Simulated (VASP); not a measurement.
Computed with LDA (Ceperley-Alder, Perdew-Zunger), VASP's LDA PAW potentials (set 64) (plane waves; VASP).

The input files of a VASP run:

**POSCAR**
```
P
1.0
  1.7129435357   0.9889686131   2.9294569359
 -1.7129435357   0.9889686131   2.9294569359
  0.0000000000  -1.9779372262   2.9294569359
P
2
Direct
  0.2329911504   0.2329911504   0.2329911504
  0.7670088496   0.7670088496   0.7670088496
```

File KPOINTS:
```
Automatic mesh
0
Gamma
12 12 12
0 0 0
```

### INCAR
```
SYSTEM = P
PREC = Accurate
ENCUT = 400
EDIFF = 1E-6
NELM = 100
ALGO = Normal
LREAL = .FALSE.
LASPH = .TRUE.
ISMEAR = 1
SIGMA = 0.1
LWAVE = .FALSE.
LCHARG = .FALSE.
IBRION = 2
ISIF = 3
NSW = 60
EDIFFG = -0.01
```

POTCAR, in this order: P (LDA.64 set). Program: vasp_std.

The resulting files:

**OUTCAR**
```
 ion  position               nearest neighbor table
   1  0.233  0.233  0.233-   2 2.30   2 2.30   2 2.30   2 2.65   2 2.65   2 2.65
   2  0.767  0.767  0.767-   1 2.30   1 2.30   1 2.30   1 2.65   1 2.65   1 2.65
  LATTYP: Found a trigonal (rhomboedric) cell.
 ALAT       =     3.5346785446
 COS(alpha) =     0.5303045479
 Subroutine PRICEL returns:
 Original cell was already a primitive cell.
 Subroutine GETGRP returns: Found 12 space group operations
The static configuration has the point symmetry D_3d.
The dynamic configuration has the point symmetry D_3d.
 Subroutine INISYM returns: Found 12 space group operations
 Subroutine IBZKPT returns following result:
 Found    189 irreducible k-points:

 Following reciprocal coordinates:
            Coordinates               Weight
  0.000000  0.000000  0.000000      1.000000
  0.083333 -0.000000 -0.000000      6.000000
  0.166667 -0.000000 -0.000000      6.000000
  0.250000  0.000000 -0.000000      6.000000
  0.333333  0.000000 -0.000000      6.000000
  0.416667 -0.000000  0.000000      6.000000
  0.500000  0.000000 -0.000000      3.000000
  0.083333  0.083333 -0.000000      6.000000
...
```

File OSZICAR:
```
       N       E                     dE             d eps       ncg     rms          rms(c)
DAV:   1     0.165773892013E+02    0.16577E+02   -0.41350E+03  3418   0.786E+02
DAV:   2    -0.114454028191E+02   -0.28023E+02   -0.26986E+02  5254   0.117E+02
DAV:   3    -0.121956389899E+02   -0.75024E+00   -0.74003E+00  4241   0.206E+01
DAV:   4    -0.122004650253E+02   -0.48260E-02   -0.48236E-02  5095   0.174E+00
DAV:   5    -0.122004820086E+02   -0.16983E-04   -0.16980E-04  4264   0.741E-02    0.733E+00
DAV:   6    -0.121618546375E+02    0.38627E-01   -0.12682E-02  4090   0.748E-01    0.434E+00
DAV:   7    -0.121413901728E+02    0.20464E-01   -0.23812E-02  3944   0.107E+00    0.100E-01
DAV:   8    -0.121413090144E+02    0.81158E-04   -0.14314E-03  3998   0.319E-01    0.585E-02
DAV:   9    -0.121413135551E+02   -0.45407E-05   -0.56788E-05  4308   0.630E-02    0.418E-02
DAV:  10    -0.121413150349E+02   -0.14798E-05   -0.44206E-06  4135   0.151E-02    0.102E-02
DAV:  11    -0.121413149963E+02    0.38566E-07   -0.38965E-07  1929   0.577E-03
   1 F= -.12141315E+02 E0= -.12141421E+02  d E =-.121413E+02
```

File OUTCAR:
```
------------------------ aborting loop because EDIFF is reached ----------------------------------------
  FORCE on cell =-STRESS in cart. coord.  units (eV):
  Direction    XX          YY          ZZ          XY          YZ          ZX
  --------------------------------------------------------------------------------------
  Total       -0.0009211     -0.0009211      0.0117938     -0.0000000      0.0000000     -0.0000000
  in kB       -0.0495648     -0.0495649      0.6346009     -0.0000000      0.0000000     -0.0000000
  external PRESSURE =       0.1784904 kB  Pullay stress =       0.0000000 kB
  volume of cell :       29.78
      direct lattice vectors                 reciprocal lattice vectors
     1.712943536  0.988968613  2.929456936     0.291895202  0.168525739  0.113786733
    -1.712943536  0.988968613  2.929456936    -0.291895202  0.168525739  0.113786733
     0.000000000 -1.977937226  2.929456936     0.000000000 -0.337051479  0.113786733
 POSITION                                       TOTAL-FORCE (eV/Angst)
 -----------------------------------------------------------------------------------
      0.00000      0.00000      2.04761         0.000000      0.000000      0.000949
      0.00000      0.00000      6.74076         0.000000      0.000000     -0.000949
 -----------------------------------------------------------------------------------
    total drift:                                0.000000      0.000000     -0.000000
  FREE ENERGIE OF THE ION-ELECTRON SYSTEM (eV)
  ---------------------------------------------------
  free  energy   TOTEN  =       -12.1413149963 eV

  energy  without entropy=      -12.1416338430  energy(sigma->0) =      -12.14142128

 reached required accuracy - stopping structural energy minimisation
```
(Selected blocks of OUTCAR.)

File OUTCAR:
```
 val. band max:        9.7429904679   @ k =  -0.4167   0.0833   0.0000

 cond. band min:       9.8645101514   @ k =   0.4167  -0.0000   0.0000


 Fermi energy:         9.8315499703

 k-point     1 :       0.0000    0.0000    0.0000
  band No.  band energies     occupation
      1      -7.0908      2.00000
      2       7.0013      2.00000
      3       7.0370      2.00000
      4       7.0370      2.00000
      5       7.3392      2.00000
      6      11.9371      0.00000
      7      13.0347      0.00000
      8      13.0347      0.00000
      9      15.2640      0.00000

 k-point     2 :       0.0833   -0.0000   -0.0000
  band No.  band energies     occupation
      1      -6.9727      2.00000
      2       5.5783      2.00000
      3       6.9608      2.00000
      4       6.9752      2.00000
      5       8.3607      2.00000
      6      12.1123      0.00000
      7      12.9018      0.00000
      8      13.0262      0.00000
      9      14.6504      0.00000

 k-point     3 :       0.1667   -0.0000   -0.0000
  band No.  band energies     occupation
      1      -6.6197      2.00000
      2       3.7820      2.00000
      3       6.8290      2.00000
      4       6.8689      2.00000
      5       8.9930      2.00000
      6      11.9573      0.00000
      7      12.1362      0.00000
      8      12.7511      0.00000
      9      14.4937      0.00000

 k-point     4 :       0.2500    0.0000   -0.0000
  band No.  band energies     occupation
      1      -6.0350      2.00000
      2       1.9554      2.00000
      3       6.6736      2.00000
      4       6.8119      2.00000
      5       9.2496      2.00000
      6      11.1274     -0.00000
      7      11.1715     -0.00000
      8      12.0919      0.00000
      9      15.7777      0.00000

 k-point     5 :       0.3333    0.0000   -0.0000
  band No.  band energies     occupation
      1      -5.2262      2.00000
      2       0.2072      2.00000
      3       6.5615      2.00000
...
```

The structure comes from a computed database's P entry (R-3m); how it stands against other phases isn't given here. It was relaxed first, which changed the volume by -8 %. The start is the result of an earlier pass. The result is a metal: the sixth band is partly filled, so the printed "val. band max" and "cond. band min" are only the mesh's levels on either side of the Fermi energy, not the edges of a gap.
